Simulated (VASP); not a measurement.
Calculation: AM05 GGA, VASP's PBE PAW potentials (set 64) (plane waves; VASP).

Input for VASP

POSCAR:
```
Cr
1
    2.7805405099     0.0000000000     0.0000000000
    0.0000000000     2.7805405099     0.0000000000
    0.0000000000     0.0000000000     2.7805405099
Cr
2
Direct
  0.0000000000   0.0000000000   0.0000000000
  0.5000000000   0.5000000000   0.5000000000
```

INCAR:
```
LWAVE=F
LCHARG=F
ISMEAR=1   ! Methfessel-Paxton
SIGMA=0.1   ! width (eV)
LASPH=T
SYSTEM=Cr
NELM=100
GGA=AM   ! AM05
ISIF=2   ! forces and stress, cell fixed
ALGO=Normal
ENCUT=520   ! plane-wave cut-off (eV)
LREAL=F   ! projection in real space or not
PREC=Accurate
EDIFF=1E-7   ! SCF stop (eV)
LMAXMIX=4   ! l cut-off of mixed one-centre charges
```

**KPOINTS**
```
Automatic mesh
0
Gamma
13 13 13
0 0 0
```

POTCAR, in this order: Cr_pv (PBE.64 set). Program: vasp_std.

What VASP printed:

**OUTCAR**
```
 ion  position               nearest neighbor table
   1  0.000  0.000  0.000-   2 2.41   2 2.41   2 2.41   2 2.41   2 2.41   2 2.41   2 2.41   2 2.41
  LATTYP: Found a simple cubic cell.
 ALAT       =     2.7805405099
 Subroutine PRICEL returns following result:
  LATTYP: Found a body centered cubic cell.
 ALAT       =     2.7805405099
 Subroutine GETGRP returns: Found 48 space group operations
The static configuration has the point symmetry O_h .
The dynamic configuration has the point symmetry O_h .
 Subroutine INISYM returns: Found 48 space group operations
 Subroutine IBZKPT returns following result:
 Found     84 irreducible k-points:

 Following reciprocal coordinates:
            Coordinates               Weight
  0.000000  0.000000  0.000000      1.000000
  0.076923  0.000000  0.000000      6.000000
  0.153846  0.000000  0.000000      6.000000
  0.230769  0.000000  0.000000      6.000000
  0.307692  0.000000  0.000000      6.000000
  0.384615  0.000000  0.000000      6.000000
  0.461538  0.000000  0.000000      6.000000
  0.076923  0.076923  0.000000     12.000000
  0.153846  0.076923  0.000000     24.000000
  0.230769  0.076923  0.000000     24.000000
  0.307692  0.076923  0.000000     24.000000
  0.384615  0.076923  0.000000     24.000000
  0.461538  0.076923  0.000000     24.000000
  0.153846  0.153846  0.000000     12.000000
  0.230769  0.153846  0.000000     24.000000
  0.307692  0.153846  0.000000     24.000000
  0.384615  0.153846  0.000000     24.000000
  0.461538  0.153846  0.000000     24.000000
  0.230769  0.230769  0.000000     12.000000
  0.307692  0.230769  0.000000     24.000000
  0.384615  0.230769  0.000000     24.000000
  0.461538  0.230769  0.000000     24.000000
  0.307692  0.307692  0.000000     12.000000
  0.384615  0.307692  0.000000     24.000000
  0.461538  0.307692  0.000000     24.000000
  0.384615  0.384615  0.000000     12.000000
  0.461538  0.384615  0.000000     24.000000
  0.461538  0.461538  0.000000     12.000000
  0.076923  0.076923  0.076923      8.000000
  0.153846  0.076923  0.076923     24.000000
  0.230769  0.076923  0.076923     24.000000
  0.307692  0.076923  0.076923     24.000000
  0.384615  0.076923  0.076923     24.000000
  0.461538  0.076923  0.076923     24.000000
  0.153846  0.153846  0.076923     24.000000
  0.230769  0.153846  0.076923     48.000000
  0.307692  0.153846  0.076923     48.000000
  0.384615  0.153846  0.076923     48.000000
  0.461538  0.153846  0.076923     48.000000
  0.230769  0.230769  0.076923     24.000000
   k-points           NKPTS =     84   k-points in BZ     NKDIM =     84   number of bands    NBANDS=     16
   number of dos      NEDOS =    301   number of ions     NIONS =      2
   total plane-waves  NPLWV =  13824
   dimension x,y,z NGX =    24 NGY =   24 NGZ =   24
   dimension x,y,z NGXF=    48 NGYF=   48 NGZF=   48
   ions per type =               2
   PREC   = accura    normal or accurate (medium, high low for compatibility)
   ISTART =      0    job   : 0-new  1-cont  2-samecut
   ICHARG =      2    charge: 1-file 2-atom 10-const
   ISPIN  =      1    spin polarized calculation?
   LNONCOLLINEAR =      F non collinear calculations
   LSORBIT =      F    spin-orbit coupling
   INIWAV =      1    electr: 0-lowe 1-rand  2-diag
   ENCUT  =  520.0 eV  38.22 Ry    6.18 a.u.   5.17  5.17  5.17*2*pi/ulx,y,z
   NELM   =    100;   NELMIN=  2; NELMDL= -5     # of ELM steps
   EDIFF  = 0.1E-06   stopping-criterion for ELM
   LREAL  =      F    real-space projection
   NLSPLINE    = F    spline interpolate recip. space projectors
   LMAXMIX     =    4 max onsite mixed and CHGCAR
...
```

OSZICAR:
```
       N       E                     dE             d eps       ncg     rms          rms(c)
DAV:   1     0.226766998229E+03    0.22677E+03   -0.14284E+04  2688   0.187E+03
DAV:   2    -0.157732567117E+02   -0.24254E+03   -0.24032E+03  2864   0.504E+02
DAV:   3    -0.234038396971E+02   -0.76306E+01   -0.75662E+01  3448   0.103E+02
DAV:   4    -0.235119640440E+02   -0.10812E+00   -0.10810E+00  3240   0.121E+01
DAV:   5    -0.235143384082E+02   -0.23744E-02   -0.23744E-02  3592   0.147E+00    0.212E+01
DAV:   6    -0.200616546674E+02    0.34527E+01   -0.18380E+01  2824   0.532E+01    0.248E+00
DAV:   7    -0.200171800506E+02    0.44475E-01   -0.19973E-01  2880   0.490E+00    0.153E+00
DAV:   8    -0.199894643339E+02    0.27716E-01   -0.22729E-02  3576   0.216E+00    0.176E-01
DAV:   9    -0.199893399068E+02    0.12443E-03   -0.16705E-03  3136   0.413E-01    0.956E-02
DAV:  10    -0.199893586602E+02   -0.18753E-04   -0.94940E-05  3552   0.110E-01    0.308E-02
DAV:  11    -0.199893512711E+02    0.73891E-05   -0.62944E-05  2832   0.101E-01    0.380E-03
DAV:  12    -0.199893512935E+02   -0.22338E-07   -0.72476E-07  3216   0.103E-02
   1 F= -.19989351E+02 E0= -.19989471E+02  d E =0.358098E-03
```

**OUTCAR**
```
------------------------ aborting loop because EDIFF is reached ----------------------------------------
  FORCE on cell =-STRESS in cart. coord.  units (eV):
  Direction    XX          YY          ZZ          XY          YZ          ZX
  --------------------------------------------------------------------------------------
  Total        1.2941063      1.2941063      1.2941063     -0.0000000     -0.0000000     -0.0000000
  in kB       96.4479163     96.4479163     96.4479163     -0.0000000     -0.0000000     -0.0000000
  external PRESSURE =      96.4479163 kB  Pullay stress =       0.0000000 kB
  volume of cell :       21.50
      direct lattice vectors                 reciprocal lattice vectors
     2.780540510  0.000000000  0.000000000     0.359642306  0.000000000  0.000000000
     0.000000000  2.780540510  0.000000000     0.000000000  0.359642306  0.000000000
     0.000000000  0.000000000  2.780540510     0.000000000  0.000000000  0.359642306
 POSITION                                       TOTAL-FORCE (eV/Angst)
 -----------------------------------------------------------------------------------
      0.00000      0.00000      0.00000        -0.000000     -0.000000     -0.000000
      1.39027      1.39027      1.39027         0.000000      0.000000      0.000000
 -----------------------------------------------------------------------------------
    total drift:                                0.000000      0.000000     -0.000000
  FREE ENERGIE OF THE ION-ELECTRON SYSTEM (eV)
  ---------------------------------------------------
  free  energy   TOTEN  =       -19.9893512935 eV

  energy  without entropy=      -19.9897093914  energy(sigma->0) =      -19.98947066
```
(Selected blocks of OUTCAR.)

### OUTCAR
```
 val. band max:       11.8143956606   @ k =   0.1538   0.1538   0.0769

 cond. band min:      11.8718431980   @ k =   0.3077   0.0769   0.0769


 Fermi energy:        11.8507941592

 k-point     1 :       0.0000    0.0000    0.0000
  band No.  band energies     occupation
      1     -31.3462      2.00000
      2     -31.3462      2.00000
      3     -31.3462      2.00000
      4     -30.5573      2.00000
      5     -30.5573      2.00000
      6     -30.5573      2.00000
      7       3.7466      2.00000
      8       7.0417      2.00000
      9       7.0417      2.00000
     10      10.8649      2.00000
     11      10.8649      2.00000
     12      10.8649      2.00000
     13      13.0682     -0.00000
     14      13.0682     -0.00000
     15      14.5895      0.00000
     16      14.5895      0.00000

 k-point     2 :       0.0769    0.0000    0.0000
  band No.  band energies     occupation
      1     -31.3476      2.00000
      2     -31.3341      2.00000
      3     -31.3341      2.00000
      4     -30.5824      2.00000
      5     -30.5680      2.00000
      6     -30.5680      2.00000
      7       3.8861      2.00000
      8       7.1146      2.00000
      9       7.1289      2.00000
     10      10.8578      2.00000
     11      10.8578      2.00000
     12      10.9131      2.00000
     13      12.9639     -0.00000
     14      13.1078     -0.00000
     15      14.3992      0.00000
     16      14.3992      0.00000

 k-point     3 :       0.1538    0.0000    0.0000
  band No.  band energies     occupation
      1     -31.3496      2.00000
      2     -31.2986      2.00000
      3     -31.2986      2.00000
      4     -30.6537      2.00000
      5     -30.5997      2.00000
      6     -30.5997      2.00000
      7       4.2933      2.00000
      8       7.3312      2.00000
      9       7.3699      2.00000
     10      10.8452      2.00000
     11      10.8452      2.00000
     12      11.0559      2.00000
     13      12.6597     -0.00000
...
```

The crystal is non-magnetic bcc Cr in its two-atom cubic cell. This cell is one point of a volume scan, at 0.97 of the reference volume. The run is not spin-polarised, so no magnetic state was tried.
